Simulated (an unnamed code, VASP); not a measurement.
# TiTeSe: VASP beside the unnamed code, part 2 of 2

Aim: how closely do two programs agree when they are given the same cell, functional and k mesh? The cell is taken from a series of runs on this material, whose earlier steps may have relaxed, scaled, displaced or heated it; both programs get it as it stands.

VASP 6.6.1 and the unnamed code.

So far: The structure; the unnamed code: zone-centre phonons, PBEsol.

**3. VASP: zone-centre phonons, PBEsol**

Level of this step: PBEsol, no spin polarisation; plane waves and PAW (Ti_sv, Se, Te) (VASP).

The same cell, functional, mesh and smearing now go to VASP, with its own data sets.

Lines of VASP's logs that name or quote its potential files are left out.

INCAR reads:

```
SYSTEM = TiTeSe
PREC = Accurate
ENCUT = 500
EDIFF = 1E-08
NELM = 120
ISMEAR = 1
SIGMA = 0.2
LREAL = .FALSE.
ALGO = Normal
GGA = PS
NBANDS = 18
LASPH = .TRUE.
LORBIT = 11
LWAVE = .FALSE.
LCHARG = .FALSE.
ISIF = 2
IBRION = 8
GGA_COMPAT = .FALSE.
NELMDL = -8
KPAR = 2
```

POSCAR reads:

```
TiTeSe
1.0
    3.5700281122      0.0000000000      0.0000000000
   -1.7850140561      2.9989829862      0.0000000000
    0.0000000000      0.0000000000     30.0000000000
Ti Se Te
1 1 1
Direct
    0.9995615741      0.9991231481      0.3368598275
    0.3361836816      0.6723673630      0.3854522795
    0.6642547445      0.3285094889      0.2743545597
```

KPOINTS reads:

```
Automatic mesh
0
Gamma
15 15 1
0 0 0
```

PAW data sets: Ti_sv, Se and Te (PBE family, release 64).

The run is started by

```sh
$ mpirun -np 2 vasp_std
```

Numbers of over 12 decimals in the logs are rounded to 6 here.

What it wrote:

```text
[banner, memory and clock lines left out]
running    2 mpi-ranks, on    1 nodes
 distrk:  each k-point on    1 cores,    2 groups
 distr:  one band on    1 cores,    1 groups

 POSCAR found type information on POSCAR TiSeTe
 POSCAR found :  3 types and       3 ions
|                                                                             |
|               ----> ADVICE to this user running VASP <----                  |
|                                                                             |
|     You enforced a specific xc type in the INCAR file but a different       |
|     [... a line on the potential file left out ...]
|     I HOPE YOU KNOW WHAT YOU ARE DOING!                                     |
|                                                                             |

 LDA part: xc-table for (Slater+PW92), standard interpolation
 POSCAR, INCAR and KPOINTS ok, starting setup
 FFT: planning ... GRIDC
 FFT: planning ... GRID_SOFT
 FFT: planning ... GRID
 WAVECAR not read
 entering main loop
       N       E                     dE             d eps       ncg     rms          rms(c)
DAV:   1     0.160259348369E+03    0.16026E+03   -0.10203E+04  2816   0.958E+02
DAV:   2     0.152481107854E+01   -0.15873E+03   -0.15518E+03  3030   0.231E+02
DAV:   3    -0.195760925407E+02   -0.21101E+02   -0.20986E+02  4110   0.780E+01
DAV:   4    -0.206936554483E+02   -0.11176E+01   -0.11122E+01  3214   0.175E+01
DAV:   5    -0.207925155632E+02   -0.98860E-01   -0.98821E-01  3600   0.415E+00
DAV:   6    -0.207936517033E+02   -0.11361E-02   -0.11361E-02  3326   0.528E-01
DAV:   7    -0.207936800235E+02   -0.28320E-04   -0.28319E-04  3564   0.784E-02
DAV:   8    -0.207936802732E+02   -0.24967E-06   -0.24978E-06  3294   0.809E-03    0.130E+01
DAV:   9    -0.199537187000E+02    0.83996E+00   -0.29807E+01  2768   0.403E+01    0.109E+01
DAV:  10    -0.188895306054E+02    0.10642E+01   -0.24319E+01  3142   0.337E+01    0.576E+00
DAV:  11    -0.184352699974E+02    0.45426E+00   -0.18064E+00  2638   0.104E+01    0.188E+00
DAV:  12    -0.184256047737E+02    0.96652E-02   -0.41451E-01  3354   0.431E+00    0.126E+00
DAV:  13    -0.184111896765E+02    0.14415E-01   -0.11838E-01  2930   0.281E+00    0.504E-01
DAV:  14    -0.184099666393E+02    0.12230E-02   -0.93799E-03  2648   0.832E-01    0.222E-01
[...]
DAV:  27    -0.184105400340E+02   -0.18265E-05   -0.24179E-08  2832   0.784E-04    0.600E-04
DAV:  28    -0.184105419375E+02   -0.19035E-05   -0.28851E-08  2480   0.791E-04    0.381E-04
DAV:  29    -0.184105426123E+02   -0.67478E-06   -0.13619E-08  2488   0.642E-04    0.209E-04
DAV:  30    -0.184105428412E+02   -0.22890E-06   -0.16224E-09  2182   0.205E-04    0.196E-04
DAV:  31    -0.184105429059E+02   -0.64765E-07    0.95828E-11  1850   0.156E-04    0.898E-05
DAV:  32    -0.184105429434E+02   -0.37408E-07    0.29200E-10  1790   0.822E-05    0.370E-05
DAV:  33    -0.184105429543E+02   -0.10930E-07    0.53539E-10  1648   0.400E-05    0.126E-05
DAV:  34    -0.184105429601E+02   -0.58021E-08    0.55238E-10  1510   0.268E-05
   1 F= -.18410543E+02 E0= -.18411099E+02  d E =0.166779E-02
 Linear response reoptimize wavefunctions to high precision
DAV:   1    -0.184105429620E+02   -0.18872E-08    0.57154E-10  1790   0.143E-05
DAV:   2    -0.184105429620E+02   -0.45475E-10    0.57793E-10  1410   0.625E-06
 Linear response DOF=           9
 Linear response progress:
  Degree of freedom:   1/  9
       N       E                     dE             d eps       ncg     rms          rms(c)
RMM:   1    -0.727994167562E+00   -0.72799E+00    0.11671E+01  4068   0.135E+02
RMM:   2    -0.686693546407E+00    0.41301E-01   -0.42801E-01  7225   0.530E+00    0.211E-01
RMM:   3    -0.684131415544E+00    0.25621E-02   -0.25226E-02  8087   0.115E+00    0.105E-01
[...]
RMM:   7    -0.770011059485E-01   -0.75812E-05   -0.36435E-06 10591   0.664E-03    0.131E-03
RMM:   8    -0.770038236435E-01   -0.27177E-05   -0.23911E-06 10775   0.335E-03    0.314E-04
RMM:   9    -0.770044286415E-01   -0.60500E-06    0.23236E-06 10665   0.172E-03    0.283E-04
RMM:  10    -0.770047888097E-01   -0.36017E-06   -0.15383E-06 10484   0.951E-04    0.692E-05
RMM:  11    -0.770047084855E-01    0.80324E-07    0.63057E-07 10979   0.503E-04    0.474E-05
RMM:  12    -0.770046735827E-01    0.34903E-07   -0.63853E-07 10902   0.268E-04    0.138E-05
RMM:  13    -0.770046283084E-01    0.45274E-07    0.11623E-07 11134   0.146E-04    0.511E-06
RMM:  14    -0.770046471640E-01   -0.18856E-07   -0.21586E-07 11211   0.825E-05    0.694E-06
RMM:  15    -0.770046492517E-01   -0.20876E-08    0.42531E-08 11093   0.466E-05    0.462E-06
 first order change of Fermi-energy  -0.33308E-03
 force on displaced ion       2 direction 1 :  -5.110   0.007  -0.000
 Linear response progress:
  Degree of freedom:   5/  9
       N       E                     dE             d eps       ncg     rms          rms(c)
RMM:   1    -0.806411161222E-01   -0.80641E-01    0.30384E-03  5634   0.152E+00
RMM:   2    -0.753699548532E-01    0.52712E-02   -0.49203E-03  4561   0.381E-01    0.791E-02
RMM:   3    -0.757062278810E-01   -0.33627E-03   -0.12215E-03  5376   0.141E-01    0.463E-02
RMM:   4    -0.761045157373E-01   -0.39829E-03   -0.32056E-04  5005   0.863E-02    0.217E-02
[...]
RMM:  10    -0.122998824126E+00   -0.27809E-06   -0.23424E-07  5421   0.291E-03    0.740E-04
RMM:  11    -0.122999379717E+00   -0.55559E-06    0.15211E-06  5901   0.142E-03    0.155E-04
RMM:  12    -0.122999235787E+00    0.14393E-06    0.25481E-07  5637   0.816E-04    0.261E-04
RMM:  13    -0.122999172494E+00    0.63293E-07    0.81353E-08  5927   0.452E-04    0.105E-04
RMM:  14    -0.122999140258E+00    0.32236E-07   -0.13693E-07  6046   0.243E-04    0.412E-05
RMM:  15    -0.122999113640E+00    0.26618E-07    0.17150E-07  5330   0.189E-04    0.429E-05
RMM:  16    -0.122999151482E+00   -0.37842E-07    0.19951E-07  5745   0.101E-04    0.421E-05
RMM:  17    -0.122999175889E+00   -0.24407E-07    0.78440E-08  5791   0.607E-05    0.261E-05
RMM:  18    -0.122999208248E+00   -0.32359E-07    0.63197E-08  5515   0.439E-05    0.625E-06
RMM:  19    -0.122999228217E+00   -0.19968E-07    0.42787E-08  5466   0.294E-05    0.869E-06
RMM:  20    -0.122999245059E+00   -0.16842E-07    0.17603E-08  5791   0.160E-05    0.537E-06
RMM:  21    -0.122999245765E+00   -0.70632E-09    0.56249E-09  5747   0.982E-06    0.188E-06
 first order change of Fermi-energy  -0.51628E+00
 force on displaced ion       2 direction 3 :   0.000  -0.339  -8.773
 Linear response progress:
  Degree of freedom:   7/  9
       N       E                     dE             d eps       ncg     rms          rms(c)
RMM:   1    -0.400479483630E-01   -0.40048E-01   -0.69682E-03  9700   0.940E-01
RMM:   2    -0.380314705416E-01    0.20165E-02   -0.35354E-03  8390   0.300E-01    0.703E-02
RMM:   3    -0.381837716699E-01   -0.15230E-03   -0.77686E-04  9476   0.112E-01    0.384E-02
RMM:   4    -0.382372783211E-01   -0.53507E-04   -0.13482E-04 10085   0.435E-02    0.276E-02
RMM:   5    -0.383259579557E-01   -0.88680E-04   -0.33040E-05  9044   0.284E-02    0.259E-03
RMM:   6    -0.383203696306E-01    0.55883E-05   -0.10351E-05 10134   0.120E-02    0.153E-03
RMM:   7    -0.383175180505E-01    0.28516E-05   -0.24322E-06 10506   0.529E-03    0.503E-04
RMM:   8    -0.383171896948E-01    0.32836E-06   -0.13737E-06 10340   0.249E-03    0.426E-04
RMM:   9    -0.383171343234E-01    0.55371E-07    0.34283E-08 10292   0.127E-03    0.202E-04
RMM:  10    -0.383172452395E-01   -0.11092E-06   -0.75415E-08 10663   0.663E-04    0.844E-05
RMM:  11    -0.383172977505E-01   -0.52511E-07    0.14441E-07 10923   0.351E-04    0.401E-05
RMM:  12    -0.383173349353E-01   -0.37185E-07    0.29869E-08 10852   0.181E-04    0.150E-05
RMM:  13    -0.383173597136E-01   -0.24778E-07    0.43865E-08 10992   0.996E-05    0.463E-06
RMM:  14    -0.383173596020E-01    0.11152E-09    0.79704E-09 11022   0.532E-05    0.242E-06
 first order change of Fermi-energy  -0.49259E-03
 force on displaced ion       3 direction 1 :  -2.801   0.004  -0.001
 Linear response progress:
  Degree of freedom:   8/  9
       N       E                     dE             d eps       ncg     rms          rms(c)
RMM:   1    -0.392891330038E-01   -0.39289E-01   -0.10129E-02  5487   0.933E-01
RMM:   2    -0.371852066693E-01    0.21039E-02   -0.33817E-03  4791   0.294E-01    0.672E-02
RMM:   3    -0.373327829832E-01   -0.14758E-03   -0.70006E-04  5356   0.109E-01    0.363E-02
RMM:   4    -0.373856998645E-01   -0.52917E-04   -0.13654E-04  5602   0.453E-02    0.264E-02
RMM:   5    -0.374534545100E-01   -0.67755E-04   -0.37770E-05  4746   0.364E-02    0.181E-02
RMM:   6    -0.374680164239E-01   -0.14562E-04   -0.13826E-05  4777   0.276E-02    0.259E-03
RMM:   7    -0.374623364293E-01    0.56800E-05   -0.52457E-06  5894   0.105E-02    0.135E-03
RMM:   8    -0.374597112221E-01    0.26252E-05   -0.21562E-06  5945   0.404E-03    0.490E-04
RMM:   9    -0.374592547352E-01    0.45649E-06   -0.19923E-06  6164   0.177E-03    0.253E-04
RMM:  10    -0.374591690585E-01    0.85677E-07   -0.56270E-07  6120   0.857E-04    0.131E-04
RMM:  11    -0.374591917311E-01   -0.22673E-07    0.13934E-07  6121   0.480E-04    0.277E-05
RMM:  12    -0.374592220438E-01   -0.30313E-07    0.10461E-07  6175   0.253E-04    0.146E-05
RMM:  13    -0.374592350258E-01   -0.12982E-07    0.10719E-07  6304   0.140E-04    0.103E-05
RMM:  14    -0.374592550566E-01   -0.20031E-07    0.24876E-08  6269   0.771E-05    0.591E-06
RMM:  15    -0.374592487005E-01    0.63560E-08    0.28071E-08  6293   0.426E-05    0.201E-06
 first order change of Fermi-energy   0.15523E-01
 force on displaced ion       3 direction 2 :   0.000  -2.662  -0.185
 Linear response progress:
  Degree of freedom:   9/  9
       N       E                     dE             d eps       ncg     rms          rms(c)
RMM:   1    -0.889751434595E-01   -0.88975E-01    0.24676E-02  5454   0.125E+00
RMM:   2    -0.866811842207E-01    0.22940E-02   -0.50981E-03  4830   0.363E-01    0.124E-01
RMM:   3    -0.868314069728E-01   -0.15022E-03   -0.10396E-03  4714   0.197E-01    0.105E-01
RMM:   4    -0.868138193082E-01    0.17588E-04   -0.38694E-04  4789   0.142E-01    0.628E-02
RMM:   5    -0.868248246661E-01   -0.11005E-04   -0.12320E-04  4847   0.715E-02    0.490E-02
RMM:   6    -0.868794108648E-01   -0.54586E-04   -0.60525E-05  4838   0.581E-02    0.115E-02
RMM:   7    -0.868780748295E-01    0.13360E-05   -0.25153E-05  5736   0.276E-02    0.684E-03
RMM:   8    -0.868775222789E-01    0.55255E-06   -0.93048E-06  5897   0.141E-02    0.269E-03
RMM:   9    -0.868785554536E-01   -0.10332E-05   -0.84032E-06  6096   0.626E-03    0.287E-03
RMM:  10    -0.868779617352E-01    0.59372E-06   -0.25980E-06  6135   0.322E-03    0.436E-03
RMM:  11    -0.868800381132E-01   -0.20764E-05   -0.21712E-06  5375   0.266E-03    0.157E-03
RMM:  12    -0.868814895106E-01   -0.14514E-05   -0.98478E-07  5401   0.179E-03    0.320E-04
RMM:  13    -0.868820779539E-01   -0.58844E-06   -0.65503E-07  5903   0.695E-04    0.270E-04
RMM:  14    -0.868829894819E-01   -0.91153E-06   -0.16107E-07  5375   0.540E-04    0.334E-04
RMM:  15    -0.868831077885E-01   -0.11831E-06   -0.82763E-07  5727   0.311E-04    0.106E-04
RMM:  16    -0.868832807862E-01   -0.17300E-06   -0.23476E-07  5451   0.218E-04    0.411E-05
RMM:  17    -0.868834336258E-01   -0.15284E-06   -0.38083E-07  5540   0.159E-04    0.446E-05
RMM:  18    -0.868835115771E-01   -0.77951E-07   -0.21374E-07  5651   0.896E-05    0.186E-05
RMM:  19    -0.868835395655E-01   -0.27988E-07   -0.13304E-07  5822   0.537E-05    0.116E-05
RMM:  20    -0.868835296707E-01    0.98948E-08   -0.37113E-08  5821   0.347E-05    0.482E-06
 first order change of Fermi-energy  -0.84836E+00
 force on displaced ion       3 direction 3 :  -0.000  -0.199  -8.459
 Linear response finished
```

From OUTCAR (step 3):

```text
ion  position               nearest neighbor table
   1  1.000  0.999  0.337-   2 2.49   2 2.50   2 2.50   3 2.75   3 2.77   3 2.77
   2  0.336  0.672  0.385-   1 2.49   1 2.50   1 2.50
   3  0.664  0.329  0.274-   1 2.75   1 2.77   1 2.77

  LATTYP: Found a base centered orthorhombic cell.
 ALAT       =     3.5700281122
 B/A-ratio  =     1.6800892833
 C/A-ratio  =     8.4032951722

 Subroutine GETGRP returns: Found  2 space group operations
 (whereof  2 operations were pure point group operations)

The static configuration has the point symmetry C_1h.

 Found     64 irreducible k-points:

   k-points           NKPTS =     64   k-points in BZ     NKDIM =     64   number of bands    NBANDS=     18

   dimension x,y,z NGX =    28 NGY =   28 NGZ =  224
   dimension x,y,z NGXF=    56 NGYF=   56 NGZF=  448

   ENCUT  =  500.0 eV  36.75 Ry    6.06 a.u.   6.51  6.36 54.70*2*pi/ulx,y,z

   NELECT =      24.0000    total number of electrons

 k-points in reciprocal lattice and weights: Automatic mesh
   0.00000000  0.00000000  0.00000000       0.004
   0.06666667  0.00000000  0.00000000       0.018
   0.13333333  0.00000000  0.00000000       0.018
   0.20000000  0.00000000  0.00000000       0.018
   0.26666667  0.00000000  0.00000000       0.018
   0.33333333  0.00000000  0.00000000       0.018
   0.40000000  0.00000000  0.00000000       0.018
   0.46666667  0.00000000  0.00000000       0.018
   0.00000000  0.06666667  0.00000000       0.009
[...]
0.00000000  0.46666667  0.00000000       0.009
   0.06666667  0.46666667  0.00000000       0.009

 average (electrostatic) potential at core
       1 -83.6334       2 -60.4242       3 -96.4226

  Total        0.3661670      1.1755270      0.0723897      0.0000000      0.0021433      0.0000000
  in kB        1.8265138      5.8637617      0.3610940      0.0000000      0.0106911      0.0000000
  external PRESSURE =       2.6837898 kB  Pullay stress =       0.0000000 kB

  energy-cutoff  :      500.00
  volume of cell :      321.19
      direct lattice vectors                 reciprocal lattice vectors
     3.570028112  0.000000000  0.000000000     0.280109839  0.166723187  0.000000000
    -1.785014056  2.998982986  0.000000000     0.000000000  0.333446373  0.000000000
     0.000000000  0.000000000 30.000000000     0.000000000  0.000000000  0.033333333

 POSITION                                       TOTAL-FORCE (eV/Angst)
 -----------------------------------------------------------------------------------
      1.78501      2.99635     10.10579         0.000000     -0.001347     -0.003048
      0.00000      2.01642     11.56357         0.000000      0.001541      0.026906
      1.78501      0.98519      8.23064        -0.000000     -0.000194     -0.023858
 -----------------------------------------------------------------------------------
    total drift:                               -0.000000     -0.000392     -0.000048

 Eigenvectors and eigenvalues of the dynamical matrix
 ----------------------------------------------------

   1 f  =    9.818622 THz    61.692219 2PiTHz  327.513961 cm-1    40.606538 meV
             X         Y         Z           dx          dy          dz
      1.785014  2.996353 10.105795     0.000000    0.054310    0.888755
      0.000000  2.016418 11.563568     0.000000   -0.030334   -0.383770
      1.785014  0.985194  8.230637    -0.000000   -0.009403   -0.242647

   2 f  =    6.495733 THz    40.813896 2PiTHz  216.674339 cm-1    26.864182 meV
             X         Y         Z           dx          dy          dz
      1.785014  2.996353 10.105795     0.844258    0.000000   -0.000000
      0.000000  2.016418 11.563568    -0.525706   -0.000000   -0.000000
      1.785014  0.985194  8.230637    -0.104216   -0.000000    0.000000

   3 f  =    6.195049 THz    38.924640 2PiTHz  206.644588 cm-1    25.620652 meV
             X         Y         Z           dx          dy          dz
      1.785014  2.996353 10.105795    -0.000000    0.834091   -0.060531
      0.000000  2.016418 11.563568     0.000000   -0.540036   -0.001371
      1.785014  0.985194  8.230637    -0.000000   -0.086841    0.038026

   4 f  =    4.889281 THz    30.720259 2PiTHz  163.088863 cm-1    20.220433 meV
             X         Y         Z           dx          dy          dz
      1.785014  2.996353 10.105795    -0.000000    0.040863    0.134510
      0.000000  2.016418 11.563568    -0.000000    0.004111    0.735984
      1.785014  0.985194  8.230637     0.000000   -0.028180   -0.661630

   5 f  =    3.171119 THz    19.924729 2PiTHz  105.777147 cm-1    13.114689 meV
             X         Y         Z           dx          dy          dz
      1.785014  2.996353 10.105795    -0.314111    0.000000    0.000000
      0.000000  2.016418 11.563568    -0.642929    0.000000   -0.000000
      1.785014  0.985194  8.230637     0.698553   -0.000000    0.000000

   6 f  =    3.121608 THz    19.613641 2PiTHz  104.125635 cm-1    12.909928 meV
             X         Y         Z           dx          dy          dz
      1.785014  2.996353 10.105795    -0.000000   -0.333130    0.010016
      0.000000  2.016418 11.563568    -0.000000   -0.630109    0.024513
      1.785014  0.985194  8.230637     0.000000    0.700471   -0.025019

   7 f/i=    0.001377 THz     0.008651 2PiTHz    0.045926 cm-1     0.005694 meV
             X         Y         Z           dx          dy          dz
      1.785014  2.996353 10.105795     0.000000   -0.114248    0.418575
      0.000000  2.016418 11.563568     0.000000   -0.146633    0.537513
      1.785014  0.985194  8.230637     0.000000   -0.186638    0.682998

   8 f/i=    0.002880 THz     0.018095 2PiTHz    0.096064 cm-1     0.011910 meV
             X         Y         Z           dx          dy          dz
      1.785014  2.996353 10.105795     0.434237   -0.000000   -0.000000
      0.000000  2.016418 11.563568     0.557024   -0.000000   -0.000000
      1.785014  0.985194  8.230637     0.707928   -0.000000   -0.000000

   9 f/i=    0.003685 THz     0.023153 2PiTHz    0.122917 cm-1     0.015240 meV
             X         Y         Z           dx          dy          dz
      1.785014  2.996353 10.105795    -0.000000   -0.419099   -0.114248
      0.000000  2.016418 11.563568    -0.000000   -0.537480   -0.146714
      1.785014  0.985194  8.230637    -0.000000   -0.682703   -0.186574

 ELASTIC MODULI CONTR FROM IONIC RELAXATION (kBar)
 Direction    XX          YY          ZZ          XY          YZ          ZX
 --------------------------------------------------------------------------------
 XX         -81.6024    -54.0267   -126.8834      0.0000     39.3733     -0.0000
 YY         -54.0267    -90.7654   -138.8390     -0.0000    -45.8678      0.0000
 ZZ        -126.8834   -138.8390   -269.6972      0.0000     -7.1734     -0.0000
 XY           0.0000     -0.0000      0.0000    -14.8231     -0.0000     40.0128
 YZ          39.3733    -45.8678     -7.1734     -0.0000   -128.5275      0.0000
 ZX          -0.0000      0.0000     -0.0000     40.0128      0.0000   -110.0594
 --------------------------------------------------------------------------------
```

**4. Side by side**

Known differences besides the potentials themselves: the unnamed code cuts the interaction across the vacuum, VASP repeats the sheet without a dipole correction; the data sets hold 44 valence electrons in the unnamed code (on its PAW soft_1 files) and 24 in VASP; the cutoff is 420 eV in the unnamed code and 500 eV in VASP; the unnamed code makes its cores anew for this functional, VASP keeps those of its PBE data sets. Total energies have different zeros and are not compared.

Both answers:

| quantity | unnamed code | VASP | difference |
| --- | --- | --- | --- |
| optical mode 1 (cm⁻¹) | 103.9 | 104.1 | -0.19 % |
| optical mode 2 (cm⁻¹) | 105.6 | 105.8 | -0.20 % |
| optical mode 3 (cm⁻¹) | 162.9 | 163.1 | -0.11 % |
| optical mode 4 (cm⁻¹) | 205.8 | 206.6 | -0.39 % |
| optical mode 5 (cm⁻¹) | 215.7 | 216.7 | -0.44 % |
| optical mode 6 (cm⁻¹) | 326.8 | 327.5 | -0.21 % |

Modes are paired by rising frequency, not by their patterns, so a pair may set unlike modes beside each other; they are those without the splitting of longitudinal modes. Where the cell holds vacuum, a pressure given here is an average over it and none of the material.

**5. Results**

| Quantity | Value |
| --- | --- |
| r.m.s. difference of the optical zone-centre modes, each program's sorted by frequency (zone-centre phonons, PBEsol) | 0.59 cm⁻¹ |

What this shows: The r.m.s. difference of the optical zone-centre modes, each program's sorted by frequency is 0.59 cm⁻¹ (zone-centre phonons, PBEsol). The data sets hold unlike numbers of valence electrons (44 in the unnamed code and 24 in VASP), so part of the differences may come from the potentials. How closely two codes agree says nothing of how well the functional describes the real material.

[Lines on the potential files, build, host, timing and source positions are cut from VASP's logs without a mark.]

[Logs are printed without paths, hosts, clocks, repeated set-up lines and the standing remarks that a program may print on its own settings, such as how far it seeks lower states.]

[Hosts, paths, dates, database ids (printed as entryN), source tags and the programs' standing remarks are cut or masked in the printed files.]

[VASP runs that did not converge can be left out without a line of their own.]
